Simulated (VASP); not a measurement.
# LuSe (Immm) in VASP: notebook

LuSe is run at these levels: PBEsol; tasks: single point.

All numbers are computed with VASP 6.6.1; they aren't measurements. Logs are shortened: lines on timing, memory, paths and dates and some standing lists are left out, and cuts for length are marked.

### 1 The cell of the first run

It takes space group Immm (No. 71, orthorhombic). The conventional cell has a = 3.991 Å, b = 4.174 Å, c = 5.552 Å, α = 90.00°, β = 90.00°, γ = 90.00°. Within 3.7 Å of Lu (site symmetry mmm) lie 6 Se at 2.78 to 2.89 Å. Se (site symmetry mmm) has 6 Lu at 2.78 to 2.89 Å within 3.7 Å.

### 2 Single point, PBEsol

INCAR

```
PREC = Accurate
ENCUT = 520
EDIFF = 1E-6
ISMEAR = 0
SIGMA = 0.15
LREAL = False
LASPH = True
NELM = 60
ALGO = Normal
ISIF = 2
LWAVE = False
LCHARG = True
GGA = PS
LELF = True
LVHAR = True
NBANDS = 22
```

KPOINTS

```
Automatic mesh
0
Gamma
  14 14 14
```

POSCAR

```
LuSe
1.0
   -0.0648143822      2.8868076011      2.7757765395
    2.8868076011     -0.0648143822      2.7757765395
    2.8219932189      2.8219932189      0.0000000000
Lu Se
1 1
Direct
    0.5000000000      0.5000000000      0.5000000000
    0.0000000000      0.0000000000      0.0000000000
```

Potentials or basis: VASP PAW PBE potentials, release 64 (Lu, Se).

Command:

```sh
$ cat potpaw_PBE.64/Lu/POTCAR potpaw_PBE.64/Se/POTCAR > POTCAR
$ mpirun -np 1 vasp_std > vasp.out
```

OUTCAR:

```text
PREC = Accurate
   ENCUT = 520
   EDIFF = 1E-6
   ISMEAR = 0
   LREAL = False
   LASPH = True
   NELM = 60
   ISIF = 2
   GGA = PS

 ion  position               nearest neighbor table
   1  0.500  0.500  0.500-   2 2.78   2 2.78   2 2.89   2 2.89   2 2.89   2 2.89
   2  0.000  0.000  0.000-   1 2.78   1 2.78   1 2.89   1 2.89   1 2.89   1 2.89

  LATTYP: Found a body centered orthorhombic cell.
 ALAT       =     3.9909010831
 B/A-ratio  =     1.0459351793
 C/A-ratio  =     1.3910525376

  Lattice vectors:

 A1 = (   0.0648143822,  -2.8868076011,  -2.7757765395)
 A2 = (  -0.0648143822,   2.8868076011,  -2.7757765395)
 A3 = (   2.8868076011,  -0.0648143822,   2.7757765395)

Analysis of symmetry for initial positions (statically):
=====================================================================
 Subroutine PRICEL returns:
 Original cell was already a primitive cell.

 Routine SETGRP: Setting up the symmetry group for a
 body centered orthorhombic supercell.

 Subroutine GETGRP returns: Found  8 space group operations
 (whereof  8 operations were pure point group operations)
 out of a pool of  8 trial point group operations.

The static configuration has the point symmetry D_2h.

Analysis of symmetry for dynamics (positions and initial velocities):
=====================================================================
 Subroutine PRICEL returns:
 Original cell was already a primitive cell.

 Routine SETGRP: Setting up the symmetry group for a
 body centered orthorhombic supercell.

 Subroutine GETGRP returns: Found  8 space group operations
 (whereof  8 operations were pure point group operations)
 out of a pool of  8 trial point group operations.

The dynamic configuration has the point symmetry D_2h.

 Subroutine INISYM returns: Found  8 space group operations
 (whereof  8 operations are pure point group operations),
 and found     1 'primitive' translations

----------------------------------------------------------------------------------------

                                     Primitive cell

  volume of cell :      46.2414

  direct lattice vectors                    reciprocal lattice vectors
    -0.064814382  2.886807601  2.775776539    -0.169398386  0.169398386  0.180129774
     2.886807601 -0.064814382  2.775776539     0.169398386 -0.169398386  0.180129774
     2.821993219  2.821993219  0.000000000     0.177179731  0.177179731 -0.180129774

  length of vectors
     4.005345731  4.005345731  3.990901083     0.299730482  0.299730482  0.308596905

  position of ions in fractional coordinates (direct lattice)
     0.500000000  0.500000000  0.500000000
     0.000000000  0.000000000  0.000000000

  ion indices of the primitive-cell ions
   primitive index   ion index
                 1           1
                 2           2

----------------------------------------------------------------------------------------

 KPOINTS: Automatic mesh

Automatic generation of k-mesh.
 Grid dimensions read from file:
 generate k-points for:   14   14   14

 Generating k-lattice:

  Cartesian coordinates                     Fractional coordinates (reciprocal lattice)
    -0.012099885  0.012099885  0.012866412     0.071428571 -0.000000000  0.000000000
     0.012099885 -0.012099885  0.012866412    -0.000000000  0.071428571  0.000000000
     0.012655695  0.012655695 -0.012866412    -0.000000000 -0.000000000  0.071428571

  Length of vectors
     0.021409320  0.021409320  0.022042636

  Shift w.r.t. Gamma in fractional coordinates (k-lattice)
     0.000000000  0.000000000  0.000000000

 Subroutine IBZKPT returns following result:
 ===========================================

 Found    428 irreducible k-points:

 Following reciprocal coordinates:
            Coordinates               Weight
  0.000000  0.000000  0.000000      1.000000
  0.071429  0.000000  0.000000      4.000000
  0.142857  0.000000  0.000000      4.000000
  0.214286 -0.000000  0.000000      4.000000
  0.285714  0.000000  0.000000      4.000000
  0.357143  0.000000  0.000000      4.000000
[... 16 lines left out ...]
  0.214286  0.142857  0.000000      4.000000
  0.285714  0.142857  0.000000      4.000000
 [... further k-points ...]
   k-points           NKPTS =    428   k-points in BZ     NKDIM =    428   number of bands    NBANDS=     22
   number of dos      NEDOS =    301   number of ions     NIONS =      2
   total plane-waves  NPLWV =  27000
   dimension x,y,z NGX =    30 NGY =   30 NGZ =   30
   dimension x,y,z NGXF=    60 NGYF=   60 NGZF=   60
   ions per type =               1   1
   NGX,Y,Z   is equivalent  to a cutoff of  12.45, 12.45, 12.50 a.u.
   NGXF,Y,Z  is equivalent  to a cutoff of  24.90, 24.90, 24.99 a.u.
 SYSTEM =  unknown system
   PREC   = accura    normal or accurate (medium, high low for compatibility)
   ISTART =      0    job   : 0-new  1-cont  2-samecut
   ICHARG =      2    charge: 1-file 2-atom 10-const
   ISPIN  =      1    spin polarized calculation?
   LNONCOLLINEAR =      F non collinear calculations
   LSORBIT =      F    spin-orbit coupling
   LASPH  =      T    aspherical Exc in radial PAW
   ENCUT  =  520.0 eV  38.22 Ry    6.18 a.u.   7.45  7.45  7.42*2*pi/ulx,y,z
   NELM   =     60;   NELMIN=  2; NELMDL= -5     # of ELM steps
   EDIFF  = 0.1E-05   stopping-criterion for ELM
   LREAL  =      F    real-space projection
   EDIFFG = 0.1E-04   stopping-criterion for IOM
   NSW    =      0    number of steps for IOM
   IBRION =     -1    ionic relax: 0-MD 1-quasi-New 2-CG
   NFREE  =      0    steps in history (QN), initial steepest desc. (CG)
   ISIF   =      2    stress and relaxation
   ISYM   =      2    0-nonsym 1-usesym 2-fastsym
   POTIM  = 0.5000    time-step for ionic-motion
   TEBEG  =    0.0;   TEEND  =   0.0 temperature during run
   PSTRESS=    0.0 pullay stress
   NELECT =      31.0000    total number of electrons
   NUPDOWN=      -1.0000    fix difference up-down
   EMIN   =  10.00;   EMAX   =-10.00  energy-range for DOS
   EFERMI =   0.00;   METHOD = LEGACY
   ISMEAR =     0;   SIGMA  =   0.15  broadening in eV -4-tet -1-fermi 0-gaus
   EFERMI_NEDOS =   21; number of points for ismear=-14 and -15
   IALGO  =     38    algorithm
   IMIX   =      4    mixing-type and parameters
     AMIX     =   0.40;   BMIX     =  1.00
     AMIX_MAG =   1.60;   BMIX_MAG =  1.00
  volume/ion in A,a.u.               =      23.12       156.03
  Fermi-wavevector in a.u.,A,eV,Ry     =   1.432798  2.707596 27.931542  2.052910
  Thomas-Fermi vector in A             =   2.552386
   LORBIT       =      0    0 simple, 1 ext, 2 COOP (PROOUT), +10 PAW based schemes
   GGA     = PS    functional components
   LHFCALC =     F    Hartree Fock is set to
   AEXX    =    0.0000 exact exchange contribution
   IVDW    =     0    specifies the selected vdW correction
   LEPSILON=     F    determine dielectric tensor
   LRPA    =     F    only Hartree local field effects (RPA)
 non-spin polarized calculation
 Gauss-broadening in eV      SIGMA  =   0.15
  energy-cutoff  :      520.00
  volume of cell :       46.24
 maximum number of plane-waves:      1263
 NGX is ok and might be reduce to    30
   NGX = 15   NGY = 15   NGZ = 15

 number of electron      30.9999998 magnetization

 Free energy of the ion-electron system (eV)
  ---------------------------------------------------
  ext. energy  EPLUGINS =         0.00000000
  ---------------------------------------------------
  free energy    TOTEN  =       -11.95110948 eV

  energy without entropy =      -11.93905313  energy(sigma->0) =      -11.94508130

 E-fermi :   5.2937     XC(G=0): -10.9225

 val. band max:        5.2816994753   @ k =  -0.1429   0.0000   0.0714
 cond. band min:       5.2943229714   @ k =   0.5000   0.3571   0.2143
 fundamental gap:      0.0126234961
 Fermi energy:         5.2937250232

 k-point     1 :       0.0000    0.0000    0.0000
  band No.  band energies     occupation
      1     -52.2009      2.00000
      2     -22.8721      2.00000
      3     -22.8486      2.00000
      4     -22.8388      2.00000
      5     -10.2870      2.00000
      6      -1.0266      2.00000
[... 14 lines left out ...]
     21       6.2127      0.00000
     22      11.7431      0.00000

 k-point     2 :       0.0714    0.0000    0.0000
  band No.  band energies     occupation
      1     -52.2008      2.00000
      2     -22.8767      2.00000
      3     -22.8513      2.00000
      4     -22.8396      2.00000
      5     -10.2411      2.00000
      6      -1.0327      2.00000
[... 14 lines left out ...]
     21       6.4810      0.00000
     22      11.9457      0.00000

 k-point     3 :       0.1429    0.0000    0.0000
  band No.  band energies     occupation
      1     -52.2003      2.00000
      2     -22.8933      2.00000
      3     -22.8552      2.00000
      4     -22.8419      2.00000
      5     -10.1092      2.00000
      6      -1.0566      2.00000
[... 14 lines left out ...]
     21       7.2098      0.00000
     22      12.4613      0.00000

 k-point     4 :       0.2143   -0.0000    0.0000
  band No.  band energies     occupation
      1     -52.1997      2.00000
      2     -22.9204      2.00000
      3     -22.8573      2.00000
      4     -22.8452      2.00000
      5      -9.9092      2.00000
      6      -1.1179      2.00000
[... 14 lines left out ...]
     21       8.1960      0.00000
     22      12.5859      0.00000

 k-point     5 :       0.2857    0.0000    0.0000
  band No.  band energies     occupation
      1     -52.1990      2.00000
      2     -22.9513      2.00000
      3     -22.8586      2.00000
      4     -22.8489      2.00000
      5      -9.6719      2.00000
      6      -1.3097      2.00000
[... 417 lines left out ...]
 k-point    22 :       0.1429    0.1429    0.0000
  band No.  band energies     occupation
      1     -52.2000      2.00000
      2     -22.8824      2.00000
      3     -22.8759      2.00000
      4     -22.8479      2.00000
      5     -10.0269      2.00000
      6      -1.0523      2.00000
[... 14 lines left out ...]
     21       8.9512      0.00000
     22      12.8916      0.00000

 k-point    23 :       0.2143    0.1429    0.0000
  band No.  band energies     occupation
      1     -52.1994      2.00000
      2     -22.9040      2.00000
      3     -22.8758      2.00000
      4     -22.8524      2.00000
      5      -9.8837      2.00000
      6      -1.0861      2.00000
[... 14 lines left out ...]
     21       9.9742      0.00000
     22      13.2962      0.00000

 k-point    24 :       0.2857    0.1429    0.0000
  band No.  band energies     occupation
      1     -52.1988      2.00000
      2     -22.9332      2.00000
      3     -22.8740      2.00000
      4     -22.8567      2.00000
      5      -9.6988      2.00000
      6      -1.1852      2.00000
[... 14 lines left out ...]
     21      10.6609      0.00000
     22      12.7029      0.00000

 [... further k-points ...]

------------------------ aborting loop because EDIFF is reached ----------------------------------------

  FORCE on cell =-STRESS in cart. coord.  units (eV):
  Direction    XX          YY          ZZ          XY          YZ          ZX
  --------------------------------------------------------------------------------------
  -------------------------------------------------------------------------------------
  Total       -2.1139073     -2.1139073     -0.3507973      0.0512470      0.0000000      0.0000000
  in kB      -73.2428647    -73.2428647    -12.1544583      1.7756124      0.0000000      0.0000000
  external PRESSURE =     -52.8800626 kB  Pullay stress =       0.0000000 kB

 VOLUME and BASIS-vectors are now :
 -----------------------------------------------------------------------------
  energy-cutoff  :      520.00
  volume of cell :       46.24
      direct lattice vectors                 reciprocal lattice vectors
    -0.064814382  2.886807601  2.775776539    -0.169398386  0.169398386  0.180129774
     2.886807601 -0.064814382  2.775776539     0.169398386 -0.169398386  0.180129774
     2.821993219  2.821993219  0.000000000     0.177179731  0.177179731 -0.180129774

 POSITION                                       TOTAL-FORCE (eV/Angst)
 -----------------------------------------------------------------------------------
      2.82199      2.82199      2.77578        -0.000000     -0.000000      0.000000
      0.00000      0.00000      0.00000         0.000000      0.000000      0.000000
 -----------------------------------------------------------------------------------
    total drift:                                0.000000     -0.000000      0.000000

  FREE ENERGIE OF THE ION-ELECTRON SYSTEM (eV)
  ---------------------------------------------------
  free  energy   TOTEN  =       -11.9511094764 eV

  energy  without entropy=      -11.9390531260  energy(sigma->0) =      -11.94508130
```

Wall time 6.3 min (1 thread of Intel Xeon Platinum 8259CL at 2.50GHz (Skylake/Cascade Lake), shared host); peak memory 0.56 GiB.

What came out:

```yaml
Free_energy: -11.9511 eV
Pressure: -5.3 GPa
Band_gap_on_the_k_mesh: zero (an odd number of electrons rules out a gap without spin polarisation)
```

Levels at points of the mesh, in eV from the Fermi level:
```
           k point  band 11  band 12  band 13  band 14  band 15  band 16  band 17  band 18  band 19  band 20
(0.00, 0.00, 0.00)    -6.18    -6.17    -3.11    -2.95    -2.89    -0.48    -0.42    -0.04     0.19     0.59
(0.50, 0.00, 0.00)    -6.19    -6.18    -6.17    -4.98    -4.80     1.53     2.03     2.57     2.71     5.34
(0.50, 0.50, 0.00)    -6.19    -6.18    -5.82    -4.34    -3.98    -2.20     0.76     1.97     3.47     3.49
(0.00, 0.00, 0.50)    -6.19    -6.18    -6.17    -5.15    -5.01     1.35     2.38     2.54     2.78     4.79
(0.50, 0.00, 0.50)    -6.20    -6.18    -6.01    -4.00    -3.96    -2.18     0.78     1.83     3.45     3.62
```

Caveat: the stress differs along the axes, from -7 to -1 GPa; the PAW data sets were made with another functional, which shifts forces and pressure a little; spin-orbit coupling is left out, which moves the levels of the heavy elements.

(Part 1 of 2 ends here.)
